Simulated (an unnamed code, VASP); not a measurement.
# Cross-check of WS2 between VASP and the unnamed code, part 2 of 2

Aim: how closely do two programs agree when they are given the same cell, functional and k mesh? The cell is taken from a series of runs on this material, whose earlier steps may have relaxed, scaled, displaced or heated it; both programs get it as it stands.

VASP 6.6.1 and the unnamed code.

So far: The starting structure; VASP: zone-centre phonons, PBEsol.

### 3. The unnamed code: zone-centre phonons, PBEsol

Level of this step: the unnamed code beside VASP: Kohn-Sham DFT, plane waves, PBEsol (unnamed code).

The unnamed code runs on its PAW soft_1 files.

The same cell, functional, mesh and smearing now go to the unnamed code, which takes its cutoff from its data sets.

Contents of input.yaml:

```yaml
crystal:
  lattice:
    - [3.144341319, 0.0, 0.0]
    - [-1.5721706595, 2.8047718443, 0.0]
    - [0.0, 0.0, 29.504]
  atoms:
    - { symbol: W, position: [0.0, 0.0, 0.3389370933] }
    - { symbol: S, position: [0.3296373808, 0.6592747615, 0.391937622] }
    - { symbol: S, position: [0.6703626192, 0.3407252385, 0.2859365646] }
  periodic: [true, true, false]
kpoints:
  mp_grid: { grid: [15, 15, 1] }
hamiltonian:
  xc: pbesol
  pseudopotentials: { kind: paw, paw: { folder: soft_1 }, xc_functional: pbe }
scf:
  occupations: { method: methfessel_paxton, width: 0.2 }
output:
  eigenvalues: true
phonons:
  method: dfpt
```

Run with:

```console
> dft run input.yaml --threads 4 --pin off --max-ram 16384MiB --backend cpu --events-out ev --progress --plain --runs-dir out
```

Numbers of over 12 decimals in the logs are rounded to 6 here.

The log of the run:

```text
Warning: crystal.symmetry: narrowed to the stabiliser of the run's FFT grids — unitary ops 4 → 2. A phonons.method: dfpt run fills in the rows of the dynamical matrix that it does not solve by its symmetry operations, which is exact only for operations that map its FFT grids onto themselves: filled in by any other, the frequencies could depend on the order in which like atoms are typed, or, by more than the grids' own error, on where the crystal sits among the grids' points. Excluded: 2 operations. The run can therefore solve more perturbations, solve them on more k-points, or both, and cost more. [rest of the remark cut]
Engine: dft, aarch64-unknown-linux-gnu
Pseudopotentials: kind: paw
Pseudopotential: W, paw, valence charge 14, recommended cutoff 420 eV (normal), soft_1/W.paw
Pseudopotential: S, paw, valence charge 6, recommended cutoff 420 eV (normal), soft_1/S.paw
Functional definition: PBEsol
  exchange = pbesol_x
  correlation = pbesol_c
Crystal: 3 atoms, lattice volume = 260.200 Å³
Basis set: ecut = 420 eV, 5123 PW (Γ), exchange–correlation on 48×48×400 points (8 copies of the dense FFT grid, shifted against one another)
Bands: 17, of which v1, the nominal top of the filled ones, is band 13 counted from 1 (12 counted from 0)
Symmetry: 4 space group operations
k-points: 64 of 225 (irreducible under 2 space group operations, time reversal used)
Non-local potential: W, projectors of the file, l = 0: 3, l = 1: 2, l = 2: 2, l = 3: 1
Non-local potential: S, projectors of the file, l = 0: 2, l = 1: 2, l = 2: 1
PAW form: soft (Blöchl's): semilocal exchange-correlation on the pseudo side does not see the compensation charge
PAW frozen core: W, regenerated for the run's functional, and the local potential with it (the file was generated under x = pbe(κ = 0.804, μ = 0.219515), c = pbe(β = 0.066725))
PAW frozen core: S, regenerated for the run's functional, and the local potential with it (the file was generated under x = pbe(κ = 0.804, μ = 0.219515), c = pbe(β = 0.066725))
PAW one-centre angular grid: W, 590 points (default); XC on 64 Gauss nodes
PAW one-centre angular grid: S, 110 points (default); XC on 64 Gauss nodes
Initial density: superposition of atomic densities (neutral atoms: chi_scale 0, normalization atom)
Initial wavefunctions: pseudopotential atomic-orbital guess
Functional: x = pbesol(κ = 0.804, μ = 0.123457), c = pbesol(β = 0.046)
SCF iter   1: F=—  HF=-12029.561343 eV  |F-HF|=—  |Δ(HF+E_count)|=         —  Δρ=2.05e-2  dr2=1.28e0  ethr=3.10e-3  ⟨swp⟩=15.9  Hψ=11743  notcnv=0
preconditioner: auto → LDOS  [metal: Δε(μ)=0.038 eV  Ē_g=8.854 eV  σ=0.200 eV  W_gap=0.16  n_scr=16 (ndim 8)  ℏωp=9.8 eV  f_vac=0.756  D(μ)=1.12/eV (n_scr^D=8)  β→1.0]
SCF iter   2: F=—  HF=-12029.307254 eV  |F-HF|=—  |Δ(HF+E_count)|=   2.54e-1  S|Δr|=    0.00e0  Δρ=1.05e-2  dr2=5.72e-1  ethr=3.10e-3  ⟨swp⟩=5.0  Hψ=3953  notcnv=0
SCF iter   3: F=—  HF=-12029.137129 eV  |F-HF|=—  |Δ(HF+E_count)|=   1.70e-1  S|Δr|=    0.00e0  Δρ=2.40e-3  dr2=1.94e-2  ethr=2.20e-3  ⟨swp⟩=3.4  Hψ=2721  notcnv=0
SCF iter   4: F=—  HF=-12029.134321 eV  |F-HF|=—  |Δ(HF+E_count)|=   2.81e-3  S|Δr|=    0.00e0  Δρ=7.19e-4  dr2=1.50e-3  ethr=7.47e-5  ⟨swp⟩=3.5  Hψ=2669  notcnv=0
SCF iter   5: F=—  HF=-12029.133926 eV  |F-HF|=—  |Δ(HF+E_count)|=   3.95e-4  S|Δr|=    0.00e0  Δρ=1.22e-4  dr2=1.34e-5  ethr=5.77e-6  ⟨swp⟩=3.7  Hψ=2680  notcnv=0
SCF iter   6: F=—  HF=-12029.133957 eV  |F-HF|=—  |Δ(HF+E_count)|=   3.07e-5  S|Δr|=    0.00e0  Δρ=2.46e-5  dr2=2.04e-6  ethr=5.15e-8  ⟨swp⟩=4.2  Hψ=2915  notcnv=0
SCF iter   7: F=—  HF=-12029.133845 eV  |F-HF|=—  |Δ(HF+E_count)|=   1.12e-4  S|Δr|=    0.00e0  Δρ=5.73e-6  dr2=6.17e-8  ethr=7.86e-9  ⟨swp⟩=3.5  Hψ=2106  notcnv=0
SCF iter   8: F=—  HF=-12029.133845 eV  |F-HF|=—  |Δ(HF+E_count)|=   1.64e-7  S|Δr|=    0.00e0  Δρ=1.35e-6  dr2=2.70e-9  ethr=2.37e-10  ⟨swp⟩=3.7  Hψ=2768  notcnv=0
SCF iter   9: F=—  HF=-12029.133845 eV  |F-HF|=—  |Δ(HF+E_count)|=   1.50e-8  S|Δr|=    0.00e0  Δρ=2.34e-7  dr2=1.24e-10  ethr=1.04e-11  ⟨swp⟩=3.7  Hψ=2667  notcnv=0
SCF iter  10: F=-12029.133845 eV  HF=-12029.133845 eV  |F-HF|=3.09e-11  |Δ(HF+E_count)|=  7.22e-10  S|Δr|=    0.00e0  Δρ=6.13e-8  dr2=7.53e-12  ethr=1.00e-12  ⟨swp⟩=17.3  Hψ=10826  notcnv=0
SCF 1 converged in 10 iterations: F = -12029.133845 eV  dr2 = 7.53e-12
  greatest PAW one-centre occupation: 0.999 electrons in one spin orbital (limit 2), on the W atom at site 0 (counted from 0), in its partial waves of l = 0
DFPT response loops at Γ: preconditioner auto → none (partly filled bands, converged f_vac=0.763); β = 0.50; Broyden in place of MSR1
SCF converged after 10 iterations
Stability not checked: this state was not tested for a lower state beside it, because cold or Methfessel-Paxton smearing, or corrected tetrahedra, fill the levels in a way that the test cannot read (fill_not_monotonic; see scf.lower_state_search)
Free energy (F): -12029.133845 eV
Harris-Foulkes:  -12029.133845 eV  (|F-HF|=3.09e-11)
Internal energy: -12029.134793 eV  (E = F + TS)
E sigma→0 (E₀):  -12029.134082 eV
Entropy (-TS):   0.000948 eV (0.316 meV/atom)
Fermi energy:    -4.877772 eV
Step filling:    the computed levels leave a gap of 0.0079 eV = 0.0 smearing widths at the electron count; against every level under it full and every level over it empty, smearing changes F+E_penalty+E_count by -0.433 meV and its σ→0 estimate by -0.670 meV
--- Per-component energies (eV) ---
  E_band       = -623.891767
  E_kinetic    = 633.430422
  E_local      = -42775.893487  (includes V_loc(G=0)·N_el)
  E_nonlocal   = 46.921346
  E_hartree    = 21025.605793
  E_xc         = -441.745884
  E_vxc        = -396.050389  (∫ρ·V_xc dr)
  E_paw        = -9635.666558  (= ΣΔE_a)
  E_vpaw       = -183.511419  (= ΣTr[D̂ρ^β])
  E_aug_tail   = 0.000155  (compensation charges beyond the density's cutoff)
  E_ewald      = 19117.867664
  E_core_change = 0.345757  (= ΣΔE_core)
  E_smearing   = 0.000948  (= −TS)
  E_closure    = -0.000000  (closes the sum)
  Σ components = -12029.133845   (vs F -12029.133845, Δ=0.00e0)
--- Band table (eV; the first three rows and the last of 64) ---
  k-point 0: bands = [... 9 lower, -8.1522, -5.9610, -5.7767, -5.5948, -5.5482, -5.3018, -1.4579, -1.3706]
  k-point 1: bands = [... 9 lower, -7.9366, -6.6101, -6.0436, -5.9041, -5.0826, -4.8496, -1.7226, -1.4050]
  k-point 2: bands = [... 9 lower, -7.8594, -7.4492, -6.5306, -6.0404, -4.6948, -4.3565, -2.1566, -1.4570]
  k-point 63: bands = [... 9 lower, -9.5038, -9.1747, -8.0795, -5.2564, -4.6416, -2.5504, -2.4611, -0.2443]
--- Phonons (Γ-DFPT): 9 representative perturbations + reference, on 64 of 225 k-points (Σ response iterations 38) ---
  ASR residual: 6.745e-5 → 0.000e0 eV/Å²; symmetrization residual: 1.181e-5 eV/Å²
  The last average, over the group as it would stand without the narrowing to the FFT grids, took up to 4.616e-7 eV/Å² of the zone centre's force constants
  ASR residual per site (eV/Å²): 6.75e-5 1.07e-5 9.12e-6
  Γ frequencies (cm⁻¹): 0.00 0.00 0.00 214.12 239.55 272.47 274.33 370.16 382.25
  non-analytic LO–TO correction: not included (Born effective charges unavailable; polar crystals: no LO–TO splitting at Γ)
```

Wall time 77 s (4 threads of Arm Neoverse V1, shared host); peak memory 1.3 GiB.

### 4. Comparison

Known differences besides the potentials themselves: the unnamed code cuts the interaction across the vacuum, VASP repeats the sheet without a dipole correction; the data sets hold 26 valence electrons in the unnamed code (on its PAW soft_1 files) and 18 in VASP; the cutoff is 420 eV in the unnamed code and 600 eV in VASP; the unnamed code makes its cores anew for this functional, VASP keeps those of its PBE data sets. Total energies have different zeros and are not compared.

Both answers:

```csv
quantity,unnamed code,VASP,difference
optical mode 1 (cm⁻¹),214.1,221.2,-3.19 %
optical mode 2 (cm⁻¹),239.6,241.0,-0.62 %
optical mode 3 (cm⁻¹),272.5,274.2,-0.65 %
optical mode 4 (cm⁻¹),274.3,276.8,-0.89 %
optical mode 5 (cm⁻¹),370.2,374.5,-1.16 %
optical mode 6 (cm⁻¹),382.2,384.3,-0.53 %
```

Modes are paired by rising frequency, not by their patterns, so a pair may set unlike modes beside each other; they are those without the splitting of longitudinal modes. Where the cell holds vacuum, a pressure given here is an average over it and none of the material.

### 5. Summary of results

```yaml
r_m_s_difference_of_the_optical_zone_centre_modes_each_program_s_sorted_by_frequency_zone_centre_phonons_pbesol: 3.7 cm⁻¹
difference_in_optical_mode_1_zone_centre_phonons_pbesol: -3.2 %
```

The r.m.s. difference of the optical zone-centre modes, each program's sorted by frequency is 3.7 cm⁻¹ (zone-centre phonons, PBEsol). The data sets hold unlike numbers of valence electrons (26 in the unnamed code and 18 in VASP), so part of the differences may come from the potentials. Among the rows given in per cent, the largest difference of the zone-centre phonons, PBEsol pair is in optical mode 1, -3.2 %. Such differences can come from data sets, numerical settings and the points named under the comparisons, not from the functional's error against experiment.

[Lines on the potential files, build, host, timing and source positions are cut from VASP's logs without a mark.]

[Logs are printed without paths, hosts, clocks, repeated set-up lines and the standing remarks that a program may print on its own settings, such as how far it seeks lower states.]

[Hosts, paths, dates, database ids (printed as entryN), source tags and the programs' standing remarks are cut or masked in the printed files.]

[VASP runs that did not converge can be left out without a line of their own.]
